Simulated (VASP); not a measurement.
Calculation: MS2 meta-GGA, VASP's PBE PAW potentials (set 64) (plane waves; VASP).

VASP input:

### INCAR
```
SYSTEM = Eu
PREC = Accurate
ENCUT = 520
EDIFF = 1E-6
NELM = 100
ALGO = Normal
LREAL = .FALSE.
LASPH = .TRUE.
ISMEAR = 1
SIGMA = 0.1
METAGGA = MS2
LMIXTAU = .TRUE.
LMAXMIX = 6
LWAVE = .FALSE.
LCHARG = .FALSE.
IBRION = 2
ISIF = 3
NSW = 60
EDIFFG = -0.01
```

File POSCAR:
```
Eu
1
   -2.2900000000     2.2900000000     2.2900000000
    2.2900000000    -2.2900000000     2.2900000000
    2.2900000000     2.2900000000    -2.2900000000
Eu
1
Direct
  0.0000000000   0.0000000000   0.0000000000
```

KPOINTS:
```
Automatic mesh
0
Gamma
10 10 10
0 0 0
```

POTCAR, in this order: Eu_2 (PBE.64 set). Program: vasp_std.

The 4f electrons are frozen in the core of the lanthanide potential, so the 4f levels and their magnetism are missing. The energy counts from the potential's PBE reference atom, so its positive sign under MS2 doesn't mean that the metal is unbound. Energy and stress use the plane-wave basis of the starting cell.

Question: What does the run give for the energy per atom (σ→0), volume per atom, band gap (on the k-mesh)?

Answer: 
energy per atom (σ→0): 10.110 eV/atom
band gap (on the k-mesh): none (metal, semimetal or under 0.01 eV)
volume per atom: 40.76 Å^3/atom

OSZICAR:
```
...
DAV:   5     0.101094696584E+02   -0.11226E-02   -0.81415E-04  1096   0.420E-01    0.402E-02
DAV:   6     0.101095943987E+02    0.12474E-03   -0.20472E-04  1120   0.195E-01    0.816E-03
DAV:   7     0.101095994868E+02    0.50881E-05   -0.99403E-05  1112   0.131E-01    0.174E-02
DAV:   8     0.101095787642E+02   -0.20723E-04   -0.74733E-06  1112   0.341E-02    0.816E-03
DAV:   9     0.101095822551E+02    0.34909E-05   -0.41340E-06  1136   0.252E-02    0.231E-03
DAV:  10     0.101095832825E+02    0.10274E-05   -0.89197E-07   752   0.111E-02    0.155E-03
DAV:  11     0.101095837191E+02    0.43655E-06   -0.26091E-07   376   0.814E-03
   5 F= 0.10109584E+02 E0= 0.10109719E+02  d E =-.466964E-01
```

The compound is Eu in the bcc structure. This run relaxes it. Symmetry was kept, so distortions that lower it aren't found.
